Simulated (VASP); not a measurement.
The cell holds one NaCl (rock salt) (110) slab, with vacuum along c, ions free to move until forces fall under 0.03 eV/Å, no reconstruction beyond this cell, dipole correction on. Ionisation potential and electron affinity count from the cell's own band edges, surface states included.

```yaml
crystal:
  lattice:
    - [4.01950, 0.00000, 0.00000]
    - [0.00000, 5.68443, 0.00000]
    - [0.00000, 0.00000, 27.17667]
  atoms:
    - { symbol: Na, position: [0.00000, 0.00000, 0.32157] }
    - { symbol: Na, position: [0.50000, 0.50000, 0.38434] }
    - { symbol: Na, position: [0.00000, 0.00000, 0.46455] }
    - { symbol: Na, position: [0.50000, 0.50000, 0.53545] }
    - { symbol: Na, position: [0.00000, 0.00000, 0.61566] }
    - { symbol: Na, position: [0.50000, 0.50000, 0.67843] }
    - { symbol: Cl, position: [0.50000, 0.00000, 0.38859] }
    - { symbol: Cl, position: [0.00000, 0.50000, 0.31415] }
    - { symbol: Cl, position: [0.50000, 0.00000, 0.53781] }
    - { symbol: Cl, position: [0.00000, 0.50000, 0.46219] }
    - { symbol: Cl, position: [0.50000, 0.00000, 0.68585] }
    - { symbol: Cl, position: [0.00000, 0.50000, 0.61141] }
```

Method: PBE GGA, VASP's PBE PAW potentials (set 64) (plane waves; VASP). Numerical set-up: 400 eV cut-off, 5×4×1 Γ-centred mesh, Gaussian smearing of 0.050 eV, potentials Na_pv Cl.

Slab and bulk use different k-meshes, so the surface energy is good to a few per cent at best.

Problem. Predict its surface energy, ionisation potential, electron affinity, band gap (on the k-mesh).

Solution. 
```yaml
surface_energy: 20 meV/Å²
ionisation_potential: 6.26 eV
electron_affinity: 1.98 eV
band gap (on the k-mesh): 4.29 eV
```

The cell is a thin slab with vacuum, built from NaCl (rock salt): (110) face.
